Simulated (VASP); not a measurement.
All values below come from PBE GGA, VASP's PBE PAW potentials (set 64) (plane waves; VASP 6.6.1).

Input for VASP

### KPOINTS
```
Automatic mesh
0
Gamma
8 8 8
0 0 0
```

### POSCAR
```
MnSi
8.96850
  0.5000000000   0.0000000000   0.0000000000
  0.0000000000   0.5000000000   0.0000000000
  0.0000000000   0.0000000000   0.5000000000
Mn Si
4 4
Cartesian
  0.1817700000   0.0682300000   0.4317700000
  0.0682300000   0.4317700000   0.1817700000
  0.4317700000   0.1817700000   0.0682300000
  0.3182300000   0.3182300000   0.3182300000
  0.3271100000   0.4228900000   0.0771100000
  0.4228900000   0.0771100000   0.3271100000
  0.0771100000   0.3271100000   0.4228900000
  0.1728900000   0.1728900000   0.1728900000
```

INCAR:
```
SYSTEM = MnSi
PREC = Accurate
ENCUT = 180
EDIFF = 1E-6
NELM = 100
ALGO = Normal
LREAL = .FALSE.
LASPH = .TRUE.
ISMEAR = 0
SIGMA = 0.136
GGA = PE
LMAXMIX = 4
LWAVE = .FALSE.
LCHARG = .FALSE.
ISIF = 2
ISPIN = 2
LORBIT = 11
```

POTCAR, in this order: Mn_pv Si (PBE.64 set). Program: vasp_std. The INCAR's line for the spin-polarised start is left out here.

The cut-off is far too low for Mn_pv, on purpose: the energy and forces are not converged, and the pressure is mostly Pulay error, not a property of MnSi. Such an error pulls relaxed volumes low. The run has a spin-polarised start. Other spin orders were not tried in this run.

Problem. Predict the energy per atom (σ→0), cell moment, pressure, largest force, band gap (on the k-mesh).

Solution. 
The energy per atom (σ→0) comes out as -6.340 eV/atom and the cell moment is 3.84 μB. The band gap (on the k-mesh) is none (metal, semimetal or under 0.01 eV) and the pressure comes out as -235.96 GPa. The largest force comes out as 0.247 eV/Å.

File OSZICAR:
```
...
DAV:   9    -0.507304668362E+02   -0.17317E-01   -0.17303E-01  9392   0.208E+00    0.156E+00
DAV:  10    -0.507439011910E+02   -0.13434E-01   -0.10285E-02  9592   0.581E-01    0.680E-01
DAV:  11    -0.507443290803E+02   -0.42789E-03   -0.37706E-03  9696   0.277E-01    0.258E-01
DAV:  12    -0.507444954398E+02   -0.16636E-03   -0.89519E-04  9472   0.173E-01    0.741E-02
DAV:  13    -0.507445229325E+02   -0.27493E-04   -0.68899E-05  9440   0.399E-02    0.238E-02
DAV:  14    -0.507445275392E+02   -0.46066E-05   -0.44435E-06  8776   0.122E-02    0.974E-03
DAV:  15    -0.507445269008E+02    0.63837E-06   -0.94564E-07  5168   0.553E-03
   1 F= -.50744527E+02 E0= -.50719959E+02  d E =-.491363E-01  mag=     3.8428
```

The structure comes from a computed database's MnSi entry; how it stands against other phases isn't given here. The cell was not relaxed at this level. The run is one of a series of settings (ENCUT = 180 against the base run), some of them coarse on purpose.
